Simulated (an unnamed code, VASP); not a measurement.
# InGa5Sb5As in two plane-wave programs

Aim: how closely do two programs agree when they are given the same cell, functional and k mesh? The cell is taken from a series of runs on this material, whose earlier steps may have relaxed, scaled, displaced or heated it; both programs get it as it stands.

Main program and level: unnamed code; plane waves, with VASP 6.6.1 beside it; HSE06.

## 1. The starting structure

The cell holds 12 atoms: 1 In, 1 As, 5 Ga and 5 Sb. Cell: a = 4.286 Å, b = 4.272 Å, c = 18.106 Å, α = 90.0°, β = 90.0°, γ = 90.0°. It derives from InAs. The structure's axis is c.

## 2. The unnamed code: single point, HSE06

The unnamed code runs on its PAW soft_1 files.

A single point takes one fixed geometry, so differences don't come from the geometry; what else differs is listed under the comparison.

File input.yaml:

```yaml
crystal:
  lattice:
    - [4.2858156801, 0.0, 0.0]
    - [0.0, 4.2724314527, 0.0]
    - [0.0, 0.0, 18.1064475201]
  atoms:
    - { symbol: In, position: [0.0, 0.0, 0.049983129] }
    - { symbol: As, position: [0.5, 0.0, 0.1331780145] }
    - { symbol: Ga, position: [0.5, 0.5, 0.2050104487] }
    - { symbol: Sb, position: [0.0, 0.5, 0.2879378267] }
    - { symbol: Ga, position: [0.0, 0.0, 0.3713285378] }
    - { symbol: Sb, position: [0.5, 0.0, 0.4545055793] }
    - { symbol: Ga, position: [0.5, 0.5, 0.5380921635] }
    - { symbol: Sb, position: [0.0, 0.5, 0.6211948276] }
    - { symbol: Ga, position: [0.0, 0.0, 0.704878851] }
    - { symbol: Sb, position: [0.5, 0.0, 0.7879364461] }
    - { symbol: Ga, position: [0.5, 0.5, 0.8717736298] }
    - { symbol: Sb, position: [0.0, 0.5, 0.9541216522] }
kpoints:
  mp_grid: { grid: [4, 4, 2] }
hamiltonian:
  xc: hse06
  pseudopotentials: { kind: paw, paw: { folder: soft_1 } }
scf:
  occupations: { method: fermi_dirac, width: 0.03 }
  n_extra_bands: 8
output:
  eigenvalues: true
```

The run is started by

```console
$ dft run input.yaml --threads 3 --pin off --max-ram 92160MiB --backend cuda --events-out ev --progress --plain --runs-dir out --devices 1 --max-vram 13GiB
```

Numbers of over 12 decimals in the logs are rounded to 6 here.

What it wrote:

```text
scf.n_extra_bands = 8 over 84 filled bands (N_el = 168.0): the run solves 92 bands
GPUs: using 1 of 1 available (devices: 1).
Engine: dft, x86_64-unknown-linux-gnu
Pseudopotentials: kind: paw
Pseudopotential: In, paw, valence charge 13, recommended cutoff 420 eV (normal), soft_1/In.paw
Pseudopotential: As, paw, valence charge 15, recommended cutoff 420 eV (normal), soft_1/As.paw
Pseudopotential: Ga, paw, valence charge 13, recommended cutoff 420 eV (normal), soft_1/Ga.paw
Pseudopotential: Sb, paw, valence charge 15, recommended cutoff 420 eV (normal), soft_1/Sb.paw
Functional definition: HSE06
  parameter a = 0.25
  parameter omega = 0.11/bohr
  exchange = pbe_x - a*pbe_x_sr(omega) + a*exact_x_sr(omega)
  correlation = pbe_c
device memory: the entry about to start is reckoned to put 4.8 GiB on a device that reports 65.1 GiB free (of which the cap on the GPU budget leaves the run 13.0 GiB)
GPU FFT provider: cuFFT
GPU libraries: cuBLAS 13.8.2, cuFFT 12.4.0, cuSOLVER 12.3.4
Crystal: 12 atoms, lattice volume = 331.545 Å³
Basis set: ecut = 420 eV, 6449 PW (Γ)
Bands: 92, of which v1, the nominal top of the filled ones, is band 84 counted from 1 (83 counted from 0)
Symmetry: 4 space group operations
Space group: Pmm2 (ITA 25), of the structure as read, at distance tolerance 6.9e-5 Å
k-points: 18 of 32
Non-local potential: In, projectors of the file, l = 0: 2, l = 1: 2, l = 2: 2, l = 3: 1
Non-local potential: As, projectors of the file, l = 0: 2, l = 1: 2, l = 2: 3, l = 3: 1
Non-local potential: Ga, projectors of the file, l = 0: 2, l = 1: 2, l = 2: 3, l = 3: 1
Non-local potential: Sb, projectors of the file, l = 0: 2, l = 1: 2, l = 2: 2, l = 3: 1
PAW form: soft (Blöchl's): semilocal exchange-correlation on the pseudo side does not see the compensation charge
PAW frozen core: In, regenerated for the run's functional, and the local potential with it (the file was generated under x = pbe(κ = 0.804, μ = 0.219515), c = pbe(β = 0.066725))
PAW frozen core: As, regenerated for the run's functional, and the local potential with it (the file was generated under x = pbe(κ = 0.804, μ = 0.219515), c = pbe(β = 0.066725))
PAW frozen core: Ga, regenerated for the run's functional, and the local potential with it (the file was generated under x = pbe(κ = 0.804, μ = 0.219515), c = pbe(β = 0.066725))
PAW frozen core: Sb, regenerated for the run's functional, and the local potential with it (the file was generated under x = pbe(κ = 0.804, μ = 0.219515), c = pbe(β = 0.066725))
PAW one-centre angular grid: In, 590 points (default); XC on 64 Gauss nodes
PAW one-centre angular grid: As, 590 points (default); XC on 64 Gauss nodes
PAW one-centre angular grid: Ga, 590 points (default); XC on 64 Gauss nodes
PAW one-centre angular grid: Sb, 590 points (default); XC on 64 Gauss nodes
Initial density: superposition of atomic densities (chi_scale 0.1, normalization cell, long waves kept (reshape's long-wave potential 0.33 eV rms))
Initial wavefunctions: pseudopotential atomic-orbital guess
GPU buffer pool allocated for 112500 grid points (all kernels)
GPU transforms: local potential and band sums: pruned to the plane-wave sphere, on 30×30×125
Functional: x = pbe(κ = 0.804, μ = 0.219515), c = pbe(β = 0.066725), warm-up for x = pbe(κ = 0.804, μ = 0.219515) + 0.25 (exact − pbe) at short range (hse, ω = 0.207870 Å⁻¹), c = pbe(β = 0.066725); HSE06 as pw.x's `hse` composes it (authors' and Libxc's form: `xc: wpbeh`)
SCF iter   1: F=—  HF=-61793.468922 eV  |F-HF|=—  |Δ(HF+E_count)|=         —  Δρ=3.24e-2  dr2=3.94e0  ethr=1.00e-1  ⟨swp⟩=4.7  Hψ=4335  notcnv=0
preconditioner: auto → none  [insulator: Δε(μ)=0.255 eV  Ē_g=12.861 eV  σ=0.030 eV  W_gap=0.64  n_scr=86 (ndim 8)  ℏωp=21.2 eV  f_vac=0.005  D(μ)=1.42/eV (n_scr^D=4)]
SCF iter   2: F=—  HF=-61793.505394 eV  |F-HF|=—  |Δ(HF+E_count)|=   3.65e-2  Δρ=1.61e-2  dr2=1.43e0  ethr=2.34e-3  ⟨swp⟩=7.7  Hψ=4840  notcnv=0  defer=53
SCF iter   3: F=—  HF=-61795.069390 eV  |F-HF|=—  |Δ(HF+E_count)|=    1.56e0  Δρ=1.45e-2  dr2=2.93e1  ethr=8.51e-4  ⟨swp⟩=8.6  Hψ=4777  notcnv=0  defer=49  recentre
SCF iter   4: F=—  HF=-61793.484291 eV  |F-HF|=—  |Δ(HF+E_count)|=    1.59e0  Δρ=4.08e-3  dr2=9.07e-1  ethr=8.51e-4  ⟨swp⟩=8.6  Hψ=4691  notcnv=0  defer=64
SCF iter   5: F=—  HF=-61793.410244 eV  |F-HF|=—  |Δ(HF+E_count)|=   7.40e-2  Δρ=2.03e-3  dr2=1.23e-1  ethr=5.40e-4  ⟨swp⟩=6.4  Hψ=3825  notcnv=0  defer=28
SCF iter   6: F=—  HF=-61793.404101 eV  |F-HF|=—  |Δ(HF+E_count)|=   6.14e-3  Δρ=1.22e-3  dr2=3.28e-2  ethr=7.33e-5  ⟨swp⟩=6.8  Hψ=3998  notcnv=0  defer=67
iter 7 solved again at ethr=1.39e-6 eV; its pass at ethr=1.95e-5 eV (dr2=2.33e-3 eV) is discarded
SCF iter   7: F=—  HF=-61793.401788 eV  |F-HF|=—  |Δ(HF+E_count)|=   2.31e-3  Δρ=8.72e-4  dr2=2.36e-3  ethr=1.39e-6  ⟨swp⟩=5.1  Hψ=7387  notcnv=0  defer=7
[...]
Frozen-core exchange: fock
iter 1 solved again at ethr=4.92e-5 eV; its pass at ethr=1.00e-1 eV (dr2=8.27e-2 eV) is discarded
SCF iter   1: F=—  HF=-61823.029424 eV  |F-HF|=—  |Δ(HF+E_count)|=         —  Δρ=1.18e-2  dr2=1.82e-1  ethr=4.92e-5  ⟨swp⟩=5.3  Hψ=9532  notcnv=0
eigensolver tolerance schedule calibrated: the retry pair's looser diagonalisation under-reported the residual by θ = 0.50 (0.15/decade); ethr = c·dr2/N_el runs at the constant in force after the calibration composes with the one it found (an armed cap, an earlier calibration), c = 4.4e-2
preconditioner: auto → none  [insulator: Δε(μ)=0.622 eV  Ē_g=15.071 eV  σ=0.030 eV  W_gap=1.00  n_scr=86 (ndim 8)  ℏωp=21.2 eV  f_vac=0.079  D(μ)=0.00/eV (n_scr^D=0)]
[...]
SCF iter   7: F=—  HF=-61823.008946 eV  |F-HF|=—  |Δ(HF+E_count)|=   2.06e-4  Δρ=6.26e-5  dr2=2.09e-4  ethr=4.78e-7  ⟨swp⟩=4.5  Hψ=3538  notcnv=0
SCF iter   8: F=—  HF=-61823.010820 eV  |F-HF|=—  |Δ(HF+E_count)|=   1.87e-3  Δρ=2.16e-4  dr2=1.84e-4  ethr=5.15e-9  ⟨swp⟩=6.4  Hψ=7425  notcnv=0  defer=4
SCF iter   9: F=-61823.010763 eV  HF=-61823.010766 eV  |F-HF|=3.71e-6  |Δ(HF+E_count)|=   5.38e-5  Δρ=3.97e-5  dr2=9.02e-6  ethr=5.15e-9  ⟨swp⟩=5.1  Hψ=5175  notcnv=0
SCF 2 stopped early in 9 iterations: F = -61823.010763 eV  dr2 = 9.02e-6
hybrid outer 1: dexx = +7.014e-2 eV, tail = 3.63e-4 eV
GPU FFT provider: cuFFT
GPU libraries: cuBLAS 13.8.2, cuFFT 12.4.0, cuSOLVER 12.3.4
GPU buffer pool allocated for 112500 grid points (all kernels)
GPU transforms: local potential and band sums: pruned to the plane-wave sphere, on 30×30×125
Exchange kernel: α = 0.2500, screened, ω = 0.2079 Å⁻¹, Wigner–Seitz truncation, v(0) = 1042.1862 eV·Å³, q-mesh 4×4×2, nearest image of the exchange supercell L = 17.09 Å, pair-density grid 20×20×80, without the augmentation charges, whose exchange is taken in its separable form by FFT convolution over the k-point mesh (sized by the pseudopotential files, 30×30×125 at the most), smooth part of the exact exchange by density-matrix convolution in up to 10.18 GiB of GPU memory as planned if the GPU has room (build and FFT work areas not counted)
Frozen-core exchange: fock
SCF iter   1: F=—  HF=-61823.010069 eV  |F-HF|=—  |Δ(HF+E_count)|=         —  Δρ=6.01e-5  dr2=1.51e-5  ethr=1.08e-6  ⟨swp⟩=6.6  Hψ=3862  notcnv=0
preconditioner: auto → none  [insulator: Δε(μ)=0.722 eV  Ē_g=14.928 eV  σ=0.030 eV  W_gap=1.00  n_scr=86 (ndim 8)  ℏωp=21.2 eV  f_vac=0.079  D(μ)=0.00/eV (n_scr^D=0)]
SCF iter   2: F=—  HF=-61823.010082 eV  |F-HF|=—  |Δ(HF+E_count)|=   1.23e-5  Δρ=3.22e-5  dr2=4.64e-6  ethr=8.11e-9  ⟨swp⟩=5.3  Hψ=5361  notcnv=0  defer=4
iter 3 solved again at ethr=2.32e-10 eV; its pass at ethr=2.41e-9 eV (dr2=3.90e-7 eV) is discarded
SCF iter   3: F=—  HF=-61823.010080 eV  |F-HF|=—  |Δ(HF+E_count)|=   1.26e-6  Δρ=1.27e-5  dr2=4.93e-7  ethr=2.32e-10  ⟨swp⟩=4.8  Hψ=7283  notcnv=0  defer=1
SCF iter   4: F=—  HF=-61823.010081 eV  |F-HF|=—  |Δ(HF+E_count)|=   9.86e-7  Δρ=6.19e-6  dr2=4.78e-7  ethr=2.32e-10  ⟨swp⟩=6.3  Hψ=5196  notcnv=0  defer=6
SCF iter   5: F=—  HF=-61823.010081 eV  |F-HF|=—  |Δ(HF+E_count)|=   5.66e-8  Δρ=2.77e-6  dr2=2.65e-7  ethr=2.32e-10  ⟨swp⟩=4.7  Hψ=3975  notcnv=0
SCF iter   6: F=-61823.010081 eV  HF=-61823.010081 eV  |F-HF|=1.25e-8  |Δ(HF+E_count)|=   5.40e-8  Δρ=1.16e-6  dr2=1.82e-8  ethr=1.53e-10  ⟨swp⟩=3.9  Hψ=3447  notcnv=0
SCF 3 converged in 6 iterations: F = -61823.010081 eV  dr2 = 1.82e-8
hybrid outer 2: dexx = +1.105e-5 eV, tail = 2.83e-7 eV, Δε = 3.86e-3 eV (about 1.38e-4 eV left of the loop's levels)
hybrid SCF converged: 2 outer / 15 inner (+17 warm-up), last move |dexx| = 1.11e-5 eV, tail = 2.83e-7 eV
Stability not checked: this state was not tested for a lower state beside it, because the functional holds exact exchange (a hybrid, or Hartree-Fock), whose exchange loop this test does not read (fock_operator; see scf.lower_state_search)
Free energy (F): -61823.010080 eV
Frozen-core exchange: fock
Harris-Foulkes:  -61823.010080 eV  (|F-HF|=1.25e-8)
Internal energy: -61823.010080 eV  (E = F + TS)
E sigma→0 (E₀):  -61823.010080 eV
Entropy (-TS):   -0.000000 eV (-0.000 meV/atom)
Fermi energy:    8.319905 eV
--- Per-component energies (eV) ---
  E_band       = -1927.770032
  E_kinetic    = 1690.293687
  E_local      = -20214.516661  (includes V_loc(G=0)·N_el)
  E_nonlocal   = 1418.271570
  E_hartree    = 10363.905096
  E_xc         = -822.835324
  E_vxc        = -717.207430  (∫ρ·V_xc dr)
  E_exx        = -537.603112  (= α·E_x^exact, valence–valence)
  E_paw        = -38614.699910  (= ΣΔE_a)
  E_vpaw       = -3757.214094  (= ΣTr[D̂ρ^β])
  E_aug_tail   = -0.000231  (compensation charges beyond the density's cutoff)
  E_ewald      = -15106.264027
  E_core_change = 0.438831  (= ΣΔE_core)
  E_smearing   = -0.000000  (= −TS)
  E_closure    = 0.000000  (closes the sum)
  Σ components = -61823.010080   (vs F -61823.010080, Δ=-7.28e-12)
--- Band table (eV; the first three rows and the last of 18) ---
  k-point 0: bands = [... 80 lower, 7.0109, 7.8351, 7.8358, 7.9614, 8.6841, 9.3307, 9.3793, 9.5779, ... 4 higher]
  k-point 1: bands = [... 80 lower, 7.3707, 7.3978, 7.5539, 7.7449, 9.1847, 9.3034, 9.5010, 9.6890, ... 4 higher]
  k-point 2: bands = [... 80 lower, 6.8841, 6.9024, 7.0449, 7.5047, 9.4592, 9.6737, 9.8648, 10.1736, ... 4 higher]
  k-point 17: bands = [... 80 lower, 4.8066, 4.8109, 4.8332, 4.9321, 9.8642, 9.8950, 10.0284, 10.0289, ... 4 higher]
```

The job ended after 49 s (1 × NVIDIA H100 80GB HBM3 (shared by up to 6 runs) with 3 threads of AMD EPYC 7R13 (Zen 3), shared host; peak memory 2.3 GiB).

In the SCF lines HF is the Harris–Foulkes energy and dr2 the Hartree energy of the density residual, in eV; the loop may stop once dr2 is under the threshold and the program's other checks hold. Hψ counts applications of the Hamiltonian.

[end of part 1 of 2]

[Lines on the potential files, build, host, timing and source positions are cut from VASP's logs without a mark.]

[Logs are printed without paths, hosts, clocks, repeated set-up lines and the standing remarks that a program may print on its own settings, such as how far it seeks lower states.]

[Hosts, paths, dates, database ids (printed as entryN), source tags and the programs' standing remarks are cut or masked in the printed files.]

[VASP runs that did not converge can be left out without a line of their own.]
